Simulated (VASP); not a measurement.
# VASP 6.6.1, PBE single-point calculation, NiSe2 (distorted fluorite)

INCAR

```
LASPH = .TRUE.
LREAL = .FALSE.
IBRION = -1
NBANDS = 18
ENCUT = 520
ISMEAR = -1
NELM = 120
PREC = Accurate
LCHARG = .FALSE.
ISIF = 2
EDIFF = 1E-7
NSW = 0
GGA = PE
SIGMA = 0.02
LWAVE = .FALSE.
```

KPOINTS

```
KPOINTS created by Atomic Simulation Environment
0
Gamma
6 6 6
0 0 0
```

POSCAR

```
Ni Se
 1.0000000000000000
     0.0302000000000000    2.9237000000000002    2.9752000000000001
     2.9540999999999999   -0.0239000000000000    3.0293000000000001
     2.9013000000000000    2.9249999999999998    0.0289000000000000
 Ni  Se
   1   2
Cartesian
  2.9404655600000003  5.8304131600000000  3.0156562600000001
  1.4464151999999999  1.4850200000000000  1.5204183800000000
  4.3322214099999998  4.3941810500000003  4.5210864700000002
```

VASP ran with the recommended PBE PAW datasets (22 valence electrons in the cell).

Command

```
mpirun -np 1 vasp_std
```

OSZICAR

```
N       E                     dE             d eps       ncg     rms          rms(c)
DAV:   1     0.129159929554E+03    0.12916E+03   -0.98817E+03  4040   0.123E+03
DAV:   2    -0.248923642019E+01   -0.13165E+03   -0.12525E+03  4380   0.255E+02
DAV:   3    -0.129389877199E+02   -0.10450E+02   -0.10165E+02  4916   0.761E+01
DAV:   4    -0.131537090357E+02   -0.21472E+00   -0.21376E+00  4922   0.104E+01
DAV:   5    -0.131571431849E+02   -0.34341E-02   -0.34335E-02  5166   0.141E+00    0.138E+01
DAV:   6    -0.182669930412E+02   -0.51098E+01   -0.38045E+01  4326   0.107E+02    0.239E+01
DAV:   7    -0.124038917909E+02    0.58631E+01   -0.87823E+00  4716   0.790E+01    0.574E+00
DAV:   8    -0.122909515874E+02    0.11294E+00   -0.29189E+00  4750   0.242E+01    0.410E+00
DAV:   9    -0.122161210548E+02    0.74831E-01   -0.60527E-01  4872   0.111E+01    0.708E-01
DAV:  10    -0.122147208030E+02    0.14003E-02   -0.13819E-02  5084   0.119E+00    0.457E-01
DAV:  11    -0.122134479335E+02    0.12729E-02   -0.32225E-03  5014   0.714E-01    0.123E-01
DAV:  12    -0.122134418842E+02    0.60493E-05   -0.15315E-04  4588   0.839E-02    0.778E-02
DAV:  13    -0.122133989595E+02    0.42925E-04   -0.17237E-04  4598   0.196E-01    0.689E-03
DAV:  14    -0.122134002898E+02   -0.13303E-05   -0.14443E-05  4614   0.247E-02    0.966E-03
DAV:  15    -0.122133998877E+02    0.40209E-06   -0.13463E-06  4702   0.166E-02    0.403E-03
DAV:  16    -0.122134000239E+02   -0.13620E-06   -0.19198E-07  2686   0.541E-03    0.150E-03
DAV:  17    -0.122134001126E+02   -0.88614E-07   -0.91366E-08  2924   0.271E-03
   1 F= -.12213400E+02 E0= -.12210351E+02  d E =-.609837E-02
```

From OUTCAR

```
k-points           NKPTS =    112   k-points in BZ     NKDIM =    112   number of bands    NBANDS=     18

   NELECT =      22.0000    total number of electrons

   dimension x,y,z NGX =    32 NGY =   32 NGZ =   32
   dimension x,y,z NGXF=    64 NGYF=   64 NGZF=   64

  energy-cutoff  :      520.00
  volume of cell :       51.09
      direct lattice vectors                 reciprocal lattice vectors
     0.030200000  2.923700000  2.975200000    -0.173436030  0.170346406  0.170474583
     2.954100000 -0.023900000  3.029300000     0.168671631 -0.168928220  0.164291998
     2.901300000  2.925000000  0.028900000     0.174737153  0.170229343 -0.169056397

 k-points in reciprocal lattice and weights: KPOINTS created by Atomic Simulation Env
   0.00000000  0.00000000  0.00000000       0.005
   0.16666667  0.00000000 -0.00000000       0.009
   0.33333333 -0.00000000 -0.00000000       0.009
   0.50000000  0.00000000 -0.00000000       0.005
   0.00000000  0.16666667  0.00000000       0.009
   0.16666667  0.16666667  0.00000000       0.009
   0.33333333  0.16666667  0.00000000       0.009
   0.50000000  0.16666667  0.00000000       0.009
   ...

 E-fermi :   7.1638

 k-point     1 :       0.0000    0.0000    0.0000
  band No.  band energies     occupation
      1      -9.4575      2.00000
      2      -4.0461      2.00000
      3       1.4556      2.00000
      4       1.5590      2.00000
      5       1.7246      2.00000
      6       4.8268      2.00000
      7       4.8512      2.00000
      8       6.3093      2.00000
      9       6.7503      2.00000
     10       6.8412      2.00000
     11       6.9141      1.99999
     12       6.9983      1.99949
     13       7.0355      1.99674
     14      10.3057      0.00000
     15      10.5440      0.00000
     16      10.7156      0.00000
     17      11.5465      0.00000
     18      14.2201      0.00000

 k-point     2 :       0.1667    0.0000   -0.0000
  band No.  band energies     occupation
      1      -9.1809      2.00000
      2      -4.6027      2.00000
      3       1.6592      2.00000
      4       1.7064      2.00000
      5       2.1695      2.00000
      6       4.5286      2.00000
      7       4.6238      2.00000
      8       5.1013      2.00000
      9       5.8629      2.00000
     10       6.1715      2.00000
     11       6.7490      2.00000
     12       7.0892      1.95316
     13       7.1733      0.76730
     14      10.9005      0.00000
     15      11.1373      0.00000
     16      11.4098      0.00000
     17      13.2284      0.00000
     18      15.2307      0.00000

 k-point     3 :       0.3333   -0.0000   -0.0000
  band No.  band energies     occupation
      1      -8.3908      2.00000
      2      -5.8252      2.00000
      3       2.0443      2.00000
      4       2.0928      2.00000
      5       2.8417      2.00000
      6       3.6885      2.00000
      7       3.9214      2.00000
      8       4.1193      2.00000
      9       5.1815      2.00000
     10       5.3085      2.00000
     11       6.0580      2.00000
     12       7.0314      1.99733
     13       7.1633      1.01383
     14      12.0122      0.00000
     15      12.9992      0.00000
     16      13.3242      0.00000
     17      15.6759      0.00000
     18      17.6322      0.00000

 k-point     4 :       0.5000    0.0000   -0.0000
  band No.  band energies     occupation
      1      -7.3348      2.00000
      2      -7.0587      2.00000
      3       2.3487      2.00000
      4       2.4467      2.00000
      5       2.6545      2.00000
      6       3.2683      2.00000
      7       3.6819      2.00000
      8       3.9076      2.00000
      9       4.9343      2.00000
     10       4.9784      2.00000
     11       5.7595      2.00000
     12       7.0112      1.99903
     13       7.1598      1.10116
     14      13.5505      0.00000
     15      14.6086      0.00000
     16      14.8494      0.00000
     17      15.2779      0.00000
     18      17.0473      0.00000

 k-point     5 :       0.0000    0.1667    0.0000
  band No.  band energies     occupation
      1      -9.1905      2.00000
      2      -4.6290      2.00000
      3       1.6936      2.00000
      4       1.8105      2.00000
      5       2.0726      2.00000
      6       4.5632      2.00000
      7       4.6328      2.00000
      8       5.0620      2.00000
      9       5.9385      2.00000
     10       6.0820      2.00000
     11       6.8891      2.00000
     12       7.1144      1.84422
     13       7.2483      0.02890
     14      10.9483      0.00000
     15      11.1680      0.00000
     16      11.4360      0.00000
     17      13.0259      0.00000
     18      15.1883      0.00000

 k-point     6 :       0.1667    0.1667    0.0000
  band No.  band energies     occupation
      1      -9.1206      2.00000
      2      -4.6292      2.00000
      3       1.3426      2.00000
      4       1.4563      2.00000
      5       2.8883      2.00000
      6       3.3302      2.00000
      7       4.9054      2.00000
      8       5.2915      2.00000
      9       5.6063      2.00000
     10       5.6922      2.00000
     11       7.1537      1.24790
     12       7.6856      0.00000
     13       7.8574      0.00000
     14       9.8003      0.00000
     15      12.1127      0.00000
     16      12.1874      0.00000
     17      12.8515      0.00000
     18      14.5534      0.00000

 k-point     7 :       0.3333    0.1667    0.0000
  band No.  band energies     occupation
      1      -8.5419      2.00000
      2      -5.4177      2.00000
      3       1.4219      2.00000
      4       1.5240      2.00000
      5       1.8724      2.00000
      6       3.9200      2.00000
      7       4.6118      2.00000
      8       4.7651      2.00000
      9       5.0522      2.00000
     10       5.3792      2.00000
     11       7.1318      1.66468
     12       7.4387      0.00000
     13       7.7610      0.00000
     14      10.0919      0.00000
     15      13.5705      0.00000
     16      14.0396      0.00000
     17      14.8078      0.00000
     18      15.8811      0.00000

 k-point     8 :       0.5000    0.1667    0.0000
  band No.  band energies     occupation
      1      -7.5778      2.00000
      2      -6.5963      2.00000
      3       0.9165      2.00000
      4       1.7487      2.00000
      5       1.9251      2.00000
      6       3.9904      2.00000
      7       4.1773      2.00000
      8       4.8885      2.00000
      9       5.0258      2.00000
     10       5.1541      2.00000
     11       6.4100      2.00000
     12       7.3836      0.00003
     13       7.4986      0.00000
     14      11.5903      0.00000
     15      14.6720      0.00000
     16      15.4198      0.00000
     17      15.7635      0.00000
     18      17.7405      0.00000

 k-point     9 :      -0.3333    0.1667    0.0000
  band No.  band energies     occupation
      1      -7.8193      2.00000
      2      -6.4026      2.00000
      3       0.7842      2.00000
      4       2.3559      2.00000
      5       2.5775      2.00000
      6       3.2212      2.00000
      7       4.3084      2.00000
      8       4.7176      2.00000
      9       4.9896      2.00000
     10       5.3401      2.00000
     11       6.1368      2.00000
     12       7.1452      1.43440
     13       7.8074      0.00000
     14      12.1553      0.00000
     15      13.4577      0.00000
     16      14.4856      0.00000
     17      15.5836      0.00000
     18      16.3236      0.00000

 k-point    10 :      -0.1667    0.1667    0.0000
  band No.  band energies     occupation
      1      -8.7316      2.00000
      2      -5.3424      2.00000
      3       1.2342      2.00000
      4       2.2279      2.00000
      5       3.1395      2.00000
      6       3.6279      2.00000
      7       3.8265      2.00000
      8       4.9480      2.00000
      9       5.1376      2.00000
     10       5.8260      2.00000
     11       6.5241      2.00000
     12       7.0056      1.99927
     13       7.7535      0.00000
     14      11.1162      0.00000
     15      11.7409      0.00000
     16      13.4241      0.00000
     17      13.6432      0.00000
     18      16.6292      0.00000

 k-point    11 :       0.0000    0.3333    0.0000
  band No.  band energies     occupation
      1      -8.4223      2.00000
      2      -5.8891      2.00000
      3       2.1282      2.00000
      4       2.1753      2.00000
      5       2.8353      2.00000
      6       3.8570      2.00000
      7       4.0144      2.00000
      8       4.0749      2.00000
      9       5.1826      2.00000
     10       5.2747      2.00000
     11       6.1228      2.00000
     12       7.1259      1.73876
     13       7.2592      0.01681
     14      12.1163      0.00000
     15      12.9730      0.00000
     16      13.2546      0.00000
     17      15.3482      0.00000
     18      17.5300      0.00000

 ...

  Total        2.7522475      2.6549271      2.5718626     -0.0808411     -0.1241543      0.0789257
  in kB       86.3048847     83.2531150     80.6483816     -2.5350124     -3.8932251      2.4749491
  external PRESSURE =      83.4021271 kB  Pullay stress =       0.0000000 kB

 POSITION                                       TOTAL-FORCE (eV/Angst)
 -----------------------------------------------------------------------------------
      2.94047      5.83041      3.01566        -0.043294      0.046213      0.007081
      1.44642      1.48502      1.52042        -0.106452     -0.047415     -0.072270
      4.33222      4.39418      4.52109         0.149746      0.001202      0.065189
 -----------------------------------------------------------------------------------
    total drift:                               -0.000054      0.000073      0.000020

  FREE ENERGIE OF THE ION-ELECTRON SYSTEM (eV)
  ---------------------------------------------------
  free  energy   TOTEN  =       -12.2134001126 eV

  energy  without entropy=      -12.2073017472  energy(sigma->0) =      -12.21035093
```

```json
{"gap between bands v and c on the k mesh": "-1.86 eV (bands overlap: a metal)", "least direct gap on the k mesh": "0.08 eV", "pressure": "8.3 GPa", "largest force": "0.16 eV/Å"}
```

Band v is the last that the valence electrons fill when counted band by band, and c is the next.

The run took about 1.7 min on one core of a shared host (Intel Xeon Platinum 8488C) and held 0.25 GiB at most.
